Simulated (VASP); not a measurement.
# A VASP study of BaSn5 (PBEsol): structure first, properties next, part 2 of 6

Aim: relax BaSn5 with PBEsol, compute its properties on that cell and hold them against experiment. The start is a computed cell from the Materials Project.

VASP 6.6.1, plane waves and PAW; the level of theory is named at each step.

Still holding for the runs below: The k-mesh is coarse for a metal.

So far. Step 2 (Full relaxation (PBEsol)): It ends with a largest force of 0.001 eV/Å and a pressure of 0.03 GPa. The relaxed cell has a = 5.361, c = 7.060 Å (conventional setting).

## Step 3: Second relaxation

Level of this step: PBEsol; plane waves and PAW (Ba_sv, Sn_d) (VASP).

A relaxation keeps the plane waves of the cell it began with, so it is repeated from the new cell, on a basis made for it.

INCAR

```
SYSTEM = BaSn5
PREC = Accurate
ENCUT = 400
EDIFF = 1E-06
NELM = 100
ISMEAR = 1
SIGMA = 0.2
LREAL = .FALSE.
ALGO = Normal
GGA = PS
NBANDS = 49
LORBIT = 11
LWAVE = .FALSE.
LCHARG = .FALSE.
KPAR = 4
IBRION = 2
NSW = 60
ISIF = 3
EDIFFG = -0.01
```

POSCAR

```
BaSn5
1.0
    5.3605426925      0.0000000000      0.0000000000
   -2.6802713462      4.6423661498      0.0000000000
    0.0000000000      0.0000000000      7.0599837951
Ba Sn
1 5
Direct
    0.0000000000      0.0000000000      0.5000000000
    0.6666666700      0.3333333300      0.7927131613
    0.0000000000      0.0000000000      0.0000000000
    0.6666666700      0.3333333300      0.2072868387
    0.3333333300      0.6666666700      0.2072868387
    0.3333333300      0.6666666700      0.7927131613
```

KPOINTS

```
Automatic mesh
0
Gamma
6 6 4
0 0 0
```

The projector-augmented-wave data sets are Ba_sv and Sn_d (PBE family, release 64).

Run with:

```bash
mpirun -np 4 vasp_std
```

Output:

```text
[banner, memory and clock lines left out]
running    4 mpi-ranks, on    1 nodes
 distrk:  each k-point on    1 cores,    4 groups
 distr:  one band on    1 cores,    1 groups

 POSCAR found type information on POSCAR BaSn
 POSCAR found :  2 types and       6 ions
 [... a notice as in an earlier step ...]

 LDA part: xc-table for (Slater+PW92), standard interpolation
 POSCAR, INCAR and KPOINTS ok, starting setup
 FFT: planning ... GRIDC
 FFT: planning ... GRID_SOFT
 FFT: planning ... GRID
 WAVECAR not read
 entering main loop
       N       E                     dE             d eps       ncg     rms          rms(c)
DAV:   1     0.840196276960E+03    0.84020E+03   -0.33113E+04  2155   0.204E+03
DAV:   2     0.105405244841E+03   -0.73479E+03   -0.71384E+03  2066   0.580E+02
DAV:   3    -0.181300787668E+02   -0.12354E+03   -0.12003E+03  2496   0.206E+02
DAV:   4    -0.253826843137E+02   -0.72526E+01   -0.71715E+01  2586   0.534E+01
DAV:   5    -0.257059556154E+02   -0.32327E+00   -0.32268E+00  3106   0.977E+00    0.543E+00
DAV:   6    -0.255525989404E+02    0.15336E+00   -0.28150E-01  2705   0.455E+00    0.293E+00
DAV:   7    -0.255093285645E+02    0.43270E-01   -0.14519E-01  2659   0.300E+00    0.440E-01
DAV:   8    -0.255067648045E+02    0.25638E-02   -0.16200E-02  2610   0.105E+00    0.135E-01
DAV:   9    -0.255068432287E+02   -0.78424E-04   -0.14305E-03  2859   0.237E-01    0.411E-02
DAV:  10    -0.255068557401E+02   -0.12511E-04   -0.95975E-05  2723   0.582E-02    0.152E-02
DAV:  11    -0.255068577922E+02   -0.20521E-05   -0.65482E-06  2402   0.145E-02    0.306E-03
DAV:  12    -0.255068575455E+02    0.24675E-06   -0.46974E-07  1375   0.742E-03
   1 F= -.25506858E+02 E0= -.25504160E+02  d E =-.255069E+02
 curvature:   0.00 expect dE= 0.000E+00 dE for cont linesearch  0.000E+00
 trial: gam= 0.00000 g(F)=  0.110E-05 g(S)=  0.386E-05 ort = 0.000E+00 (trialstep = 0.100E+01)
 search vector abs. value=  0.496E-05
 reached required accuracy - stopping structural energy minimisation
```

Elapsed: 15 s, on 4 MPI ranks of Intel Xeon 6975P-C (Granite Rapids), shared host; peak memory 1.1 GiB; 56 s of CPU time.

From OUTCAR (step 3):

```text
  LATTYP: Found a hexagonal cell.
 ALAT       =     5.3605426925
 C/A-ratio  =     1.3170278086

The static configuration has the point symmetry D_6h.

 Found     21 irreducible k-points:

   ENCUT  =  400.0 eV  29.40 Ry    5.42 a.u.   8.74  8.74 11.51*2*pi/ulx,y,z

   NELECT =      80.0000    total number of electrons

 E-fermi :   6.7624

 k-point     1 :       0.0000    0.0000    0.0000
  band No.  band energies     occupation
    ...
     37       4.0530      2.00000
     38       5.0791      2.00000
     39       5.0791      2.00000
     40       6.0288      2.00000
     41       6.0288      2.00000
     42       6.8926      0.11675
     43       7.2727     -0.00183
     44       7.2727     -0.00183
     45       7.4947     -0.00000
     46       9.0375     -0.00000
    ...

 k-point     2 :       0.1667    0.0000    0.0000
  band No.  band energies     occupation
    ...
     37       4.7402      2.00000
     38       5.4763      2.00000
     39       5.9051      2.00000
     40       6.0534      2.00001
     41       6.0589      2.00001
     42       6.8593      0.27699
     43       7.4838     -0.00000
     44       8.1700     -0.00000
     45       8.9623     -0.00000
     46       9.3585     -0.00000
    ...

  Total        0.0083770      0.0083770     -0.0184341      0.0000000     -0.0000000      0.0000000
  in kB        0.0763921      0.0763921     -0.1681051      0.0000000     -0.0000000      0.0000000
  external PRESSURE =      -0.0051069 kB  Pullay stress =       0.0000000 kB

  energy-cutoff  :      400.00
  volume of cell :      175.69
      direct lattice vectors                 reciprocal lattice vectors
     5.360542693  0.000000000  0.000000000     0.186548276  0.107703698  0.000000000
    -2.680271346  4.642366150  0.000000000     0.000000000  0.215407395  0.000000000
     0.000000000  0.000000000  7.059983795     0.000000000  0.000000000  0.141643385

 POSITION                                       TOTAL-FORCE (eV/Angst)
 -----------------------------------------------------------------------------------
      0.00000      0.00000      3.52999         0.000000      0.000000     -0.000000
      2.68027      1.54746      5.59654         0.000000      0.000000     -0.002382
      0.00000      0.00000      0.00000        -0.000000      0.000000     -0.000000
      2.68027      1.54746      1.46344        -0.000000      0.000000      0.002382
     -0.00000      3.09491      1.46344         0.000000      0.000000      0.002382
     -0.00000      3.09491      5.59654        -0.000000     -0.000000     -0.002382
 -----------------------------------------------------------------------------------
    total drift:                               -0.000000      0.000000      0.000000

  FREE ENERGIE OF THE ION-ELECTRON SYSTEM (eV)
  ---------------------------------------------------
  free  energy   TOTEN  =       -25.5068575455 eV

  energy  without entropy=      -25.4987653101  energy(sigma->0) =      -25.50416013

 total charge
# of ion       s       p       d       tot
------------------------------------------
    1        2.001   5.563   0.380   7.944
    2        1.231   1.043   9.974  12.247
    3        1.295   0.927   9.968  12.189
    4        1.231   1.043   9.974  12.247
    5        1.231   1.043   9.974  12.247
    6        1.231   1.043   9.974  12.247
--------------------------------------------------
tot          8.219  10.661  50.242  69.121

[... 5 parts as in an earlier step ...]

[... 6 further parts left out ...]
```

CONTCAR:

```
BaSn5
   1.00000000000000
     5.3605426925000002    0.0000000000000000    0.0000000000000000
    -2.6802713462000001    4.6423661498000000    0.0000000000000000
     0.0000000000000000    0.0000000000000000    7.0599837951000000
  Ba              Sn
     1     5
Direct
     0.0000000000000000    0.0000000000000000    0.5000000000000000
     0.6666666699999979    0.3333333300000021    0.7927131613000000
     0.0000000000000000    0.0000000000000000    0.0000000000000000
     0.6666666699999979    0.3333333300000021    0.2072868387000000
     0.3333333300000021    0.6666666699999979    0.2072868387000000
     0.3333333300000021    0.6666666699999979    0.7927131613000000
```

Little changed from the start: no atom moved by 0.005 Å and no cell edge by 0.1 %.

This step gave:

```
energy at zero smearing         : -25.50 eV
Fermi energy                    : 6.762 eV
pressure                        : -5.11e-4 GPa
SCF cycles over all ionic steps : 12
```

It ends with a largest force of 0.002 eV/Å and a pressure of 0.00 GPa. The volume moved by under 0.01 %: the run met its threshold at the first step.

## Step 4: Single point with fields (PBEsol)

A single point on the relaxed cell gives a clean self-consistent state, with density, ELF and potential written out.

INCAR: that of step 3 with these lines changed.

```diff
@@ -13,7 +13,5 @@
 LWAVE = .FALSE.
-LCHARG = .FALSE.
-KPAR = 4
-IBRION = 2
-NSW = 60
-ISIF = 3
-EDIFFG = -0.01
+LCHARG = .TRUE.
+ISIF = 2
+LELF = .TRUE.
+LVHAR = .TRUE.
```

POSCAR is that of step 3.

KPOINTS is that of step 3.

Run with:

```bash
mpirun -np 4 vasp_std
```

Output:

```text
[banner, memory and clock lines left out]
running    4 mpi-ranks, on    1 nodes
 distrk:  each k-point on    4 cores,    1 groups
 distr:  one band on    1 cores,    4 groups

 POSCAR found type information on POSCAR BaSn
 POSCAR found :  2 types and       6 ions
 [... a notice as in an earlier step ...]

 LDA part: xc-table for (Slater+PW92), standard interpolation
|                                                                             |
|           W    W    AA    RRRRR   N    N  II  N    N   GGGG   !!!           |
|           W    W   A  A   R    R  NN   N  II  NN   N  G    G  !!!           |
|           W    W  A    A  R    R  N N  N  II  N N  N  G       !!!           |
|           W WW W  AAAAAA  RRRRR   N  N N  II  N  N N  G  GGG   !            |
|           WW  WW  A    A  R   R   N   NN  II  N   NN  G    G                |
|           W    W  A    A  R    R  N    N  II  N    N   GGGG   !!!           |
|                                                                             |
|     The number of bands has been changed from the values supplied in        |
|     The orbitals not found in the WAVECAR file will be initialized with     |
|     random numbers, which is usually adequate. For correlated               |
|     calculations, however, you should redo the groundstate calculation.     |
|     I found NBANDS = 49. Now, NBANDS = 52.                                  |
|                                                                             |

 POSCAR, INCAR and KPOINTS ok, starting setup
 FFT: planning ... GRIDC
 FFT: planning ... GRID_SOFT
 FFT: planning ... GRID
 WAVECAR not read
 entering main loop
       N       E                     dE             d eps       ncg     rms          rms(c)
DAV:   1     0.833174645883E+03    0.83317E+03   -0.32609E+04  2320   0.193E+03
DAV:   2     0.105753608274E+03   -0.72742E+03   -0.70165E+03  2184   0.545E+02
DAV:   3    -0.180277170583E+02   -0.12378E+03   -0.12004E+03  2604   0.197E+02
DAV:   4    -0.253561213779E+02   -0.73284E+01   -0.72499E+01  2732   0.514E+01
DAV:   5    -0.257065693308E+02   -0.35045E+00   -0.34978E+00  3284   0.955E+00    0.541E+00
DAV:   6    -0.255526117742E+02    0.15396E+00   -0.25356E-01  2892   0.425E+00    0.294E+00
DAV:   7    -0.255092958284E+02    0.43316E-01   -0.14055E-01  2832   0.287E+00    0.423E-01
DAV:   8    -0.255067934056E+02    0.25024E-02   -0.15635E-02  2764   0.101E+00    0.165E-01
DAV:   9    -0.255068458161E+02   -0.52410E-04   -0.15085E-03  2916   0.259E-01    0.467E-02
DAV:  10    -0.255068557453E+02   -0.99292E-05   -0.11739E-04  2920   0.753E-02    0.173E-02
DAV:  11    -0.255068575341E+02   -0.17888E-05   -0.68889E-06  2532   0.184E-02    0.351E-03
DAV:  12    -0.255068575633E+02   -0.29122E-07   -0.95033E-07  1372   0.140E-02
   1 F= -.25506858E+02 E0= -.25504160E+02  d E =-.809220E-02
```

It took 15 s on 4 MPI ranks; peak memory 0.67 GiB; 51 s of CPU time.

From OUTCAR (step 4):

```text
The static configuration has the point symmetry D_6h.

 Found     21 irreducible k-points:

   k-points           NKPTS =     21   k-points in BZ     NKDIM =     21   number of bands    NBANDS=     52

   NELECT =      80.0000    total number of electrons

 E-fermi :   6.7624

 k-point     1 :       0.0000    0.0000    0.0000
  band No.  band energies     occupation
    ...
     37       4.0530      2.00000
     38       5.0791      2.00000
     39       5.0791      2.00000
     40       6.0288      2.00000
     41       6.0288      2.00000
     42       6.8926      0.11677
     43       7.2727     -0.00183
     44       7.2727     -0.00183
     45       7.4947     -0.00000
     46       9.0375     -0.00000
    ...

 k-point     2 :       0.1667    0.0000    0.0000
  band No.  band energies     occupation
    ...
     37       4.7402      2.00000
     38       5.4763      2.00000
     39       5.9051      2.00000
     40       6.0534      2.00001
     41       6.0589      2.00001
     42       6.8593      0.27699
     43       7.4837     -0.00000
     44       8.1700     -0.00000
     45       8.9623     -0.00000
     46       9.3585     -0.00000
    ...

  Total        0.0081775      0.0081775     -0.0186445      0.0000000     -0.0000000      0.0000000
  in kB        0.0745726      0.0745726     -0.1700239      0.0000000     -0.0000000      0.0000000
  external PRESSURE =      -0.0069596 kB  Pullay stress =       0.0000000 kB

 POSITION                                       TOTAL-FORCE (eV/Angst)
 -----------------------------------------------------------------------------------
      0.00000      0.00000      3.52999        -0.000000      0.000000      0.000000
      2.68027      1.54746      5.59654         0.000000      0.000000     -0.002247
      0.00000      0.00000      0.00000        -0.000000      0.000000      0.000000
      2.68027      1.54746      1.46344         0.000000     -0.000000      0.002247
     -0.00000      3.09491      1.46344        -0.000000     -0.000000      0.002247
     -0.00000      3.09491      5.59654        -0.000000      0.000000     -0.002247
 -----------------------------------------------------------------------------------
    total drift:                               -0.000000      0.000000      0.000000

  FREE ENERGIE OF THE ION-ELECTRON SYSTEM (eV)
  ---------------------------------------------------
  free  energy   TOTEN  =       -25.5068575633 eV

  energy  without entropy=      -25.4987653636  energy(sigma->0) =      -25.50416016

[... 9 parts as in an earlier step ...]

[... 4 further parts left out ...]
```

Numbers from this step:

```yaml
scf_cycles: 12
bands: 52
pressure: -6.96e-4 GPa
```

Valence electrons inside each PAW sphere by angular momentum. Sphere charges, by row:

```
atom  s (e)  p (e)  d (e)  tot (e)
 Ba1  2.001  5.563   0.38    7.944
 Sn2  1.231  1.043  9.974    12.25
 Sn3  1.295  0.927  9.968    12.19
 Sn4  1.231  1.043  9.974    12.25
 Sn5  1.231  1.043  9.974    12.25
 Sn6  1.231  1.043  9.974    12.25
```

Valence density in the ac plane at fractional y = 0.000, with atoms of Ba and Sn within 0.2 Å of it. It is the smooth field of the valence electrons, not physical close to the nuclei.

Ten steps, logarithmic in the rise over the least value, from '0' (0 e/Å³) to '9' (11 e/Å³), each cell a mean:
```
985210000011368
753211111111246
332111111111123
111111121111111
110001111110001
211001111100011
432100000000134
554200000001345
455310000001455
355310000002454
554200000001355
543100000001244
321000111100122
110001111110001
111001121110011
221111111111112
542111111111235
874210000011358
985210000001379
```
Columns run along a (5.4 Å), rows up along c (7.1 Å). Atoms in or near the plane, at fractional coordinates: Ba at (0.00, 0.50), Sn at (0.00, 0.00).

Electrostatic potential energy in the ac plane at fractional y = 0.000, with atoms of Ba and Sn within 0.2 Å of it. With pseudopotentials it is smooth inside the atoms' cores, unlike the true potential.

Ten even steps from '0' (-68 eV) to '9' (3 eV), each cell a mean:
```
004899999999720
137999999999852
789999999999987
999999999999999
999999999999999
999999999999999
788999999999988
677899999999876
567899999998865
457899999998765
667899999999876
778999999999887
889999999999988
999999999999999
999999999999999
899999999999999
468999999999975
015999999999830
003899999999610
```
Columns run along a (5.4 Å; values clipped at the 3rd and 97th percentile), rows up along c (7.1 Å). Atoms in or near the plane, at fractional coordinates: Ba at (0.00, 0.50), Sn at (0.00, 0.00).

ELF in the ac plane at fractional y = 0.000, with atoms of Ba and Sn within 0.2 Å of it. It is the smooth field of the valence electrons, not physical close to the nuclei.

Ten even steps from '_' (0.05) to '@' (0.87), each cell a mean:
```
....==--::............--==--..
--====--::..::::::..::--====--
++====--::::--------::--====++
====--::::--========--::--====
........::--==++++==--::......
--::..__..--==++++==::____..::
%%%%++..__::--====--..__::**%%
@@@@@@==____..::::..__..##@@@@
**@@@@##..____________==@@@@%%
++%%@@%%..____________==@@@@##
%%@@@@**..__......____--%%@@@@
@@@@##::__..::----::____==%%@@
**==::____::======--..__..--++
....____::--==++++==--..____..
----::::::--==++====--::::----
++====--::----====--::::====++
======--::::::::::::::--======
..--==--::............--====::
--..==--::..______....--==::..
```
Columns run along a (5.4 Å), rows up along c (7.1 Å). Atoms in or near the plane, at fractional coordinates: Ba at (0.00, 0.50), Sn at (0.00, 0.00).

In this run the pressure is 0.00 GPa, small enough to go on.

[end of part 2 of 6]

[Lines on the potential files, build, host, timing and source positions are cut from VASP's logs without a mark.]

[Logs are printed without paths, hosts, clocks, repeated set-up lines and the standing remarks that a program may print on its own settings, such as how far it seeks lower states.]

[Hosts, paths, dates, database ids (printed as entryN), source tags and the programs' standing remarks are cut or masked in the printed files.]

[A measured line is paired with the nearest computed mode of its activity, which favours agreement.]

[In band tables of VASP the shares of atoms and orbitals are scaled to a sum of 1 inside the atoms' spheres.]
